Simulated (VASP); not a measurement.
# NaIr (Cmmm) in VASP: reference runs

How does NaIr come out in PBE? The cell is run as given and disturbed.

Program: VASP 6.6.1. These are calculated values, not measurements. Logs are shortened: lines on timing, memory, paths and dates and some standing lists are left out, and cuts for length are marked.

### 1 The crystal as given

The structure is orthorhombic, space group Cmmm (No. 65). The conventional cell has a = 2.783 Å, b = 4.645 Å, c = 5.085 Å, α = 90.00°, β = 90.00°, γ = 90.00°. Na (site symmetry mmm) has 6 Na at 2.71 to 2.78 Å and 4 Ir at 2.90 Å as nearest neighbours. Ir (site symmetry mmm) has 6 Ir at 2.71 to 2.78 Å and 4 Na at 2.90 Å as nearest neighbours.

The cell was built by a generator and needn't be a form met in nature.

### 2 Single point, PBE

The input, INCAR:

```
PREC = Accurate ; ENCUT = 520
EDIFF = 1E-7 ; ISMEAR = -1
SIGMA = 0.05 ; LREAL = False
LASPH = True ; NELM = 100
ALGO = Normal ; ISIF = 2
LWAVE = False ; LCHARG = False
GGA = PE ; NBANDS = 15
```

The input, KPOINTS:

```
regular mesh
0
Gamma
  11 11 5
```

The input, POSCAR:

```
NaIr
1.0
    1.3915100000     -2.3226000000      0.0000000000
    1.3915100000      2.3226000000      0.0000000000
    0.0000000000      0.0000000000      5.0852200000
Na Ir
1 1
Direct
    0.0000000000      0.0000000000      0.0000000000
    0.5000000000      0.5000000000      0.5000000000
```

Potentials or basis: VASP PAW PBE potentials, release 64 (Na_pv, Ir).

Started as:

```bash
$ cat potpaw_PBE.64/Na_pv/POTCAR potpaw_PBE.64/Ir/POTCAR > POTCAR
$ mpirun -np 1 vasp_std > vasp.out
```

OUTCAR:

```text
PREC = Accurate
   ENCUT = 520
   EDIFF = 1E-7
   ISMEAR = -1
   LREAL = False
   LASPH = True
   NELM = 100
   ISIF = 2
   GGA = PE

 ion  position               nearest neighbor table
   1  0.000  0.000  0.000-   2 2.90   2 2.90   2 2.90   2 2.90
   2  0.500  0.500  0.500-   1 2.90   1 2.90   1 2.90   1 2.90

  LATTYP: Found a base centered orthorhombic cell.
 ALAT       =     2.7830200000
 B/A-ratio  =     1.6691220329
 C/A-ratio  =     1.8272308499

  Lattice vectors:

 A1 = (   1.3915100000,  -2.3226000000,   0.0000000000)
 A2 = (   1.3915100000,   2.3226000000,   0.0000000000)
 A3 = (   0.0000000000,   0.0000000000,   5.0852200000)

Analysis of symmetry for initial positions (statically):
=====================================================================
 Subroutine PRICEL returns:
 Original cell was already a primitive cell.

 Routine SETGRP: Setting up the symmetry group for a
 base centered orthorhombic supercell.

 Subroutine GETGRP returns: Found  8 space group operations
 (whereof  8 operations were pure point group operations)
 out of a pool of  8 trial point group operations.

The static configuration has the point symmetry D_2h.

Analysis of symmetry for dynamics (positions and initial velocities):
=====================================================================
 Subroutine PRICEL returns:
 Original cell was already a primitive cell.

 Routine SETGRP: Setting up the symmetry group for a
 base centered orthorhombic supercell.

 Subroutine GETGRP returns: Found  8 space group operations
 (whereof  8 operations were pure point group operations)
 out of a pool of  8 trial point group operations.

The dynamic configuration has the point symmetry D_2h.

 Subroutine INISYM returns: Found  8 space group operations
 (whereof  8 operations are pure point group operations),
 and found     1 'primitive' translations

----------------------------------------------------------------------------------------

                                     Primitive cell

  volume of cell :      32.8701

  direct lattice vectors                    reciprocal lattice vectors
     1.391510000 -2.322600000  0.000000000     0.359321888 -0.215275984  0.000000000
     1.391510000  2.322600000  0.000000000     0.359321888  0.215275984  0.000000000
     0.000000000  0.000000000  5.085220000     0.000000000  0.000000000  0.196648326

  length of vectors
     2.707539629  2.707539629  5.085220000     0.418874645  0.418874645  0.196648326

  position of ions in fractional coordinates (direct lattice)
     0.000000000  0.000000000  0.000000000
     0.500000000  0.500000000  0.500000000

  ion indices of the primitive-cell ions
   primitive index   ion index
                 1           1
                 2           2

----------------------------------------------------------------------------------------

 KPOINTS: regular mesh

Automatic generation of k-mesh.
 Grid dimensions read from file:
 generate k-points for:   11   11    5

 Generating k-lattice:

  Cartesian coordinates                     Fractional coordinates (reciprocal lattice)
     0.032665626 -0.019570544  0.000000000     0.090909091  0.000000000  0.000000000
     0.032665626  0.019570544  0.000000000     0.000000000  0.090909091  0.000000000
     0.000000000  0.000000000  0.039329665     0.000000000  0.000000000  0.200000000

  Length of vectors
     0.038079513  0.038079513  0.039329665

  Shift w.r.t. Gamma in fractional coordinates (k-lattice)
     0.000000000  0.000000000  0.000000000

 Subroutine IBZKPT returns following result:
 ===========================================

 Found    108 irreducible k-points:

 Following reciprocal coordinates:
            Coordinates               Weight
  0.000000  0.000000  0.000000      1.000000
  0.090909  0.000000  0.000000      4.000000
  0.181818 -0.000000  0.000000      4.000000
  0.272727  0.000000  0.000000      4.000000
  0.363636  0.000000  0.000000      4.000000
  0.454545  0.000000  0.000000      4.000000
[... 16 lines left out ...]
 -0.272727  0.181818  0.000000      4.000000
 -0.181818  0.181818  0.000000      2.000000
 [... further k-points ...]
   k-points           NKPTS =    108   k-points in BZ     NKDIM =    108   number of bands    NBANDS=     15
   number of dos      NEDOS =    301   number of ions     NIONS =      2
   total plane-waves  NPLWV =  16000
   dimension x,y,z NGX =    20 NGY =   20 NGZ =   40
   dimension x,y,z NGXF=    40 NGYF=   40 NGZF=   80
   ions per type =               1   1
   NGX,Y,Z   is equivalent  to a cutoff of  12.28, 12.28, 13.08 a.u.
   NGXF,Y,Z  is equivalent  to a cutoff of  24.56, 24.56, 26.15 a.u.
 SYSTEM =  unknown system
   PREC   = accura    normal or accurate (medium, high low for compatibility)
   ISTART =      0    job   : 0-new  1-cont  2-samecut
   ICHARG =      2    charge: 1-file 2-atom 10-const
   ISPIN  =      1    spin polarized calculation?
   LNONCOLLINEAR =      F non collinear calculations
   LSORBIT =      F    spin-orbit coupling
   LASPH  =      T    aspherical Exc in radial PAW
   ENCUT  =  520.0 eV  38.22 Ry    6.18 a.u.   5.03  5.03  9.46*2*pi/ulx,y,z
   NELM   =    100;   NELMIN=  2; NELMDL= -5     # of ELM steps
   EDIFF  = 0.1E-06   stopping-criterion for ELM
   LREAL  =      F    real-space projection
   EDIFFG = 0.1E-05   stopping-criterion for IOM
   NSW    =      0    number of steps for IOM
   IBRION =     -1    ionic relax: 0-MD 1-quasi-New 2-CG
   NFREE  =      0    steps in history (QN), initial steepest desc. (CG)
   ISIF   =      2    stress and relaxation
   ISYM   =      2    0-nonsym 1-usesym 2-fastsym
   POTIM  = 0.5000    time-step for ionic-motion
   TEBEG  =    0.0;   TEEND  =   0.0 temperature during run
   PSTRESS=    0.0 pullay stress
   NELECT =      16.0000    total number of electrons
   NUPDOWN=      -1.0000    fix difference up-down
   EMIN   =  10.00;   EMAX   =-10.00  energy-range for DOS
   EFERMI =   0.00;   METHOD = LEGACY
   ISMEAR =    -1;   SIGMA  =   0.05  broadening in eV -4-tet -1-fermi 0-gaus
   EFERMI_NEDOS =   21; number of points for ismear=-14 and -15
   IALGO  =     38    algorithm
   IMIX   =      4    mixing-type and parameters
     AMIX     =   0.40;   BMIX     =  1.00
     AMIX_MAG =   1.60;   BMIX_MAG =  1.00
  volume/ion in A,a.u.               =      16.44       110.91
  Fermi-wavevector in a.u.,A,eV,Ry     =   1.287799  2.433587 22.564250  1.658426
  Thomas-Fermi vector in A             =   2.419791
   LORBIT       =      0    0 simple, 1 ext, 2 COOP (PROOUT), +10 PAW based schemes
   GGA     = PE    functional components
   LHFCALC =     F    Hartree Fock is set to
   AEXX    =    0.0000 exact exchange contribution
   IVDW    =     0    specifies the selected vdW correction
   LEPSILON=     F    determine dielectric tensor
   LRPA    =     F    only Hartree local field effects (RPA)
 non-spin polarized calculation
  energy-cutoff  :      520.00
  volume of cell :       32.87
 maximum number of plane-waves:       900
   NGX = 11   NGY = 11   NGZ = 19

 number of electron      16.0000001 magnetization

 Free energy of the ion-electron system (eV)
  ---------------------------------------------------
  ext. energy  EPLUGINS =         0.00000000
  ---------------------------------------------------
  free energy    TOTEN  =        -9.59310519 eV

  energy without entropy =       -9.58023615  energy(sigma->0) =       -9.58667067

 E-fermi :   5.3404     XC(G=0): -11.0242

 val. band max:        5.3223638345   @ k =   0.1818   0.0909   0.0000
 cond. band min:       5.3444474181   @ k =   0.0000   0.0000   0.0000
 fundamental gap:      0.0220835836
 Fermi energy:         5.3404169949

 k-point     1 :       0.0000    0.0000    0.0000
  band No.  band energies     occupation
      1     -19.1606      2.00000
      2     -19.1206      2.00000
      3     -19.1096      2.00000
      4      -2.3912      2.00000
      5       1.1739      2.00000
      6       2.7881      2.00000
      7       3.4791      2.00000
      8       5.3444      0.95972
      9       5.7005      0.00149
     10       5.8976      0.00003
     11       8.7954      0.00000
     12      21.5222      0.00000
     13      21.6067      0.00000
     14      23.7552      0.00000
     15      24.0044      0.00000

 k-point     2 :       0.0909    0.0000    0.0000
  band No.  band energies     occupation
      1     -19.1567      2.00000
      2     -19.1540      2.00000
      3     -19.1196      2.00000
      4      -2.0667      2.00000
      5       1.3470      2.00000
      6       2.7045      2.00000
      7       3.6366      2.00000
      8       4.4087      2.00000
      9       5.7760      0.00033
     10       6.7242      0.00000
     11       8.9412      0.00000
     12      20.9078      0.00000
     13      21.8387      0.00000
     14      22.5658      0.00000
     15      23.4787      0.00000

 k-point     3 :       0.1818   -0.0000    0.0000
  band No.  band energies     occupation
      1     -19.2590      2.00000
      2     -19.1395      2.00000
      3     -19.1361      2.00000
      4      -1.1904      2.00000
      5       1.7384      2.00000
      6       2.5373      2.00000
      7       3.3985      2.00000
      8       4.2714      2.00000
      9       5.6092      0.00921
     10       7.8478      0.00000
     11       9.3700      0.00000
     12      17.9931      0.00000
     13      22.2208      0.00000
     14      22.4925      0.00000
     15      22.9686      0.00000
[... 343 lines left out ...]
 k-point    23 :      -0.2727    0.1818    0.0000
  band No.  band energies     occupation
      1     -19.3418      2.00000
      2     -19.1779      2.00000
      3     -19.1161      2.00000
      4      -0.2940      2.00000
      5       2.1015      2.00000
      6       2.5126      2.00000
      7       2.8179      2.00000
      8       4.8519      1.99989
      9       5.1858      1.91323
     10       8.9705      0.00000
     11       9.7427      0.00000
     12      16.9019      0.00000
     13      20.1512      0.00000
     14      21.1760      0.00000
     15      23.6695      0.00000

 k-point    24 :      -0.1818    0.1818    0.0000
  band No.  band energies     occupation
      1     -19.2582      2.00000
      2     -19.1551      2.00000
      3     -19.1325      2.00000
      4      -1.0997      2.00000
      5       1.8366      2.00000
      6       2.7980      2.00000
      7       3.3620      2.00000
      8       3.8647      2.00000
      9       5.4000      0.46561
     10       8.1552      0.00000
     11       9.3384      0.00000
     12      18.6973      0.00000
     13      21.8963      0.00000
     14      22.2049      0.00000
     15      22.4503      0.00000

 [... further k-points ...]
[... 5 lines left out ...]
  --------------------------------------------------------------------------------------
  -------------------------------------------------------------------------------------
  Total        0.0450812      0.0244543      0.0065876      0.0000000      0.0000000      0.0000000
  in kB        2.1973843      1.1919680      0.3210976      0.0000000      0.0000000      0.0000000
  external PRESSURE =       1.2368166 kB  Pullay stress =       0.0000000 kB

 VOLUME and BASIS-vectors are now :
 -----------------------------------------------------------------------------
  energy-cutoff  :      520.00
  volume of cell :       32.87
      direct lattice vectors                 reciprocal lattice vectors
     1.391510000 -2.322600000  0.000000000     0.359321888 -0.215275984  0.000000000
     1.391510000  2.322600000  0.000000000     0.359321888  0.215275984  0.000000000
     0.000000000  0.000000000  5.085220000     0.000000000  0.000000000  0.196648326

 POSITION                                       TOTAL-FORCE (eV/Angst)
 -----------------------------------------------------------------------------------
      0.00000      0.00000      0.00000        -0.000000      0.000000      0.000000
      1.39151      0.00000      2.54261         0.000000     -0.000000      0.000000
 -----------------------------------------------------------------------------------
    total drift:                                0.000000      0.000000      0.000000

  FREE ENERGIE OF THE ION-ELECTRON SYSTEM (eV)
  ---------------------------------------------------
  free  energy   TOTEN  =        -9.5931051886 eV

  energy  without entropy=       -9.5802361466  energy(sigma->0) =       -9.58667067
```

It took 20 s on 1 thread of Intel Xeon Platinum 8559C (Emerald Rapids), shared host; peak memory 0.18 GiB.

What came out:

```
Free energy            : -9.5931 eV
Pressure               : 0.1 GPa
Band gap on the k mesh : none (metal or under the smearing width)
```

The run has no spin-orbit coupling, so splittings on Ir are missing.

### 3 Single point, PBE (atoms moved at random, drawn with an rms of 0.05 Å)

The input, INCAR:

```
SYSTEM = NaIr
ALGO = Normal
EDIFF = 1E-7
ENCUT = 520
GGA = PE
ISIF = 2
ISMEAR = -1
LASPH = .TRUE.
LCHARG = .TRUE.
LELF = .TRUE.
LREAL = .FALSE.
LVHAR = .TRUE.
LWAVE = .FALSE.
NBANDS = 15
NELM = 80
PREC = Accurate
SIGMA = 0.05
```

The input, KPOINTS:

```
k-points
0
G
  11 11 5
  0 0 0
```

The input, POSCAR:

```
NaIr
1.0
    1.3915100000     -2.3226000000      0.0000000000
    1.3915100000      2.3226000000      0.0000000000
    0.0000000000      0.0000000000      5.0852200000
Na Ir
1 1
Direct
    0.0068100000     -0.0030670000     -0.0088860000
    0.5200070000      0.5077940000      0.5045180000
```

Potentials or basis: VASP PAW PBE potentials, release 64 (Na_pv, Ir).

Started as:

```bash
$ cat potpaw_PBE.64/Na_pv/POTCAR potpaw_PBE.64/Ir/POTCAR > POTCAR
$ mpirun -np 1 vasp_std > vasp.out
```

OUTCAR:

```text
SYSTEM = NaIr
   EDIFF = 1E-7
   ENCUT = 520
   GGA = PE
   ISIF = 2
   ISMEAR = -1
   LASPH = .TRUE.
   LREAL = .FALSE.
   NELM = 80
   PREC = Accurate

 ion  position               nearest neighbor table
   1  0.007  0.997  0.991-   2 2.82   2 2.86   2 2.94   2 2.97
   2  0.520  0.508  0.505-   1 2.82   1 2.86   1 2.94   1 2.97

  LATTYP: Found a base centered orthorhombic cell.
 ALAT       =     2.7830200000
 B/A-ratio  =     1.6691220329
 C/A-ratio  =     1.8272308499

  Lattice vectors:

 A1 = (   1.3915100000,  -2.3226000000,   0.0000000000)
 A2 = (   1.3915100000,   2.3226000000,   0.0000000000)
 A3 = (   0.0000000000,   0.0000000000,   5.0852200000)

Analysis of symmetry for initial positions (statically):
=====================================================================
 Subroutine PRICEL returns:
 Original cell was already a primitive cell.

 Routine SETGRP: Setting up the symmetry group for a
 base centered orthorhombic supercell.

 Subroutine GETGRP returns: Found  1 space group operations
 (whereof  1 operations were pure point group operations)
 out of a pool of  8 trial point group operations.

The static configuration has the point symmetry C_1 .

[... 168 lines left out ...]
  band No.  band energies     occupation
      1     -19.1601      2.00000
      2     -19.1178      2.00000
      3     -19.1066      2.00000
      4      -2.3919      2.00000
      5       1.1748      2.00000
      6       2.7868      2.00000
      7       3.4775      2.00000
      8       5.3507      0.88345
      9       5.6985      0.00151
     10       5.8965      0.00003
     11       8.7926      0.00000
     12      21.4553      0.00000
     13      21.5993      0.00000
     14      23.8226      0.00000
[... 401 lines left out ...]
      2     -19.1916      2.00000
      3     -19.0959      2.00000
      4       0.3272      2.00000
      5       2.1944      2.00000
      6       2.3078      2.00000
      7       3.3559      2.00000
      8       5.0562      1.99303
      9       6.3320      0.00000
     10       9.7976      0.00000
     11      10.6287      0.00000
     12      13.7900      0.00000
     13      19.1980      0.00000
     14      19.6365      0.00000
     15      21.1360      0.00000

 [... further k-points ...]
[... 5 lines left out ...]
  --------------------------------------------------------------------------------------
  -------------------------------------------------------------------------------------
  Total        0.0809662      0.0360100      0.0902830      0.0004958      0.0008975      0.0226215
  in kB        3.9465146      1.7552277      4.4006446      0.0241669      0.0437460      1.1026342
  external PRESSURE =       3.3674623 kB  Pullay stress =       0.0000000 kB

 VOLUME and BASIS-vectors are now :
 -----------------------------------------------------------------------------
  energy-cutoff  :      520.00
  volume of cell :       32.87
      direct lattice vectors                 reciprocal lattice vectors
     1.391510000 -2.322600000  0.000000000     0.359321888 -0.215275984  0.000000000
     1.391510000  2.322600000  0.000000000     0.359321888  0.215275984  0.000000000
     0.000000000  0.000000000  5.085220000     0.000000000  0.000000000  0.196648326

 POSITION                                       TOTAL-FORCE (eV/Angst)
 -----------------------------------------------------------------------------------
      1.39672      2.29966      5.04003         0.043705      0.001517      0.350916
      1.43020     -0.02837      2.56559        -0.043705     -0.001517     -0.350916
 -----------------------------------------------------------------------------------
    total drift:                                0.000035     -0.000145     -0.000106

  FREE ENERGIE OF THE ION-ELECTRON SYSTEM (eV)
  ---------------------------------------------------
  free  energy   TOTEN  =        -9.5804735819 eV

  energy  without entropy=       -9.5676232998  energy(sigma->0) =       -9.57404844
```

OSZICAR:

```text
N       E                     dE             d eps       ncg     rms          rms(c)
DAV:   1     0.120845506538E+03    0.12085E+03   -0.76165E+03  9139   0.127E+03
DAV:   2    -0.537378798678E+01   -0.12622E+03   -0.11134E+03  9195   0.328E+02
DAV:   3    -0.101022889117E+02   -0.47285E+01   -0.46561E+01 11932   0.689E+01
DAV:   4    -0.101566349069E+02   -0.54346E-01   -0.54337E-01 10294   0.676E+00
DAV:   5    -0.101578693195E+02   -0.12344E-02   -0.12344E-02 11933   0.105E+00    0.861E+00
DAV:   6    -0.968889934008E+01    0.46897E+00   -0.73640E-01 11414   0.101E+01    0.250E+00
DAV:   7    -0.960657343384E+01    0.82326E-01   -0.37446E-02 11118   0.248E+00    0.130E+00
DAV:   8    -0.958062882451E+01    0.25945E-01   -0.21889E-02 12385   0.173E+00    0.214E-01
DAV:   9    -0.958044849052E+01    0.18033E-03   -0.13072E-03 10504   0.441E-01    0.937E-02
DAV:  10    -0.958047210762E+01   -0.23617E-04   -0.63139E-05 11869   0.836E-02    0.141E-02
DAV:  11    -0.958047351252E+01   -0.14049E-05   -0.76588E-06 11308   0.400E-02    0.418E-03
DAV:  12    -0.958047358189E+01   -0.69368E-07   -0.56973E-07 12080   0.756E-03
   1 F= -.95804736E+01 E0= -.95740484E+01  d E =-.128503E-01
```

stdout:

```text
POSCAR found type information on POSCAR NaIr
 POSCAR found :  2 types and       2 ions
 scaLAPACK will be used
 LDA part: xc-table for (Slater+PW92), standard interpolation
 POSCAR, INCAR and KPOINTS ok, starting setup
 FFT: planning ... GRIDC
 FFT: planning ... GRID_SOFT
 FFT: planning ... GRID
 WAVECAR not read
 entering main loop
```

Wall time 50 s (1 thread of Intel Xeon Platinum 8559C (Emerald Rapids), shared host); peak memory 0.26 GiB.

What came out:

* Free energy: -9.5805 eV
* Pressure: 0.3 GPa
* Largest force: 0.354 eV/Å
* Band gap on the k mesh: none (metal or under the smearing width)

Forces on the atoms (eV/Å):
```
Na   0.044  0.002  0.351
Ir  -0.044 -0.002 -0.351
```
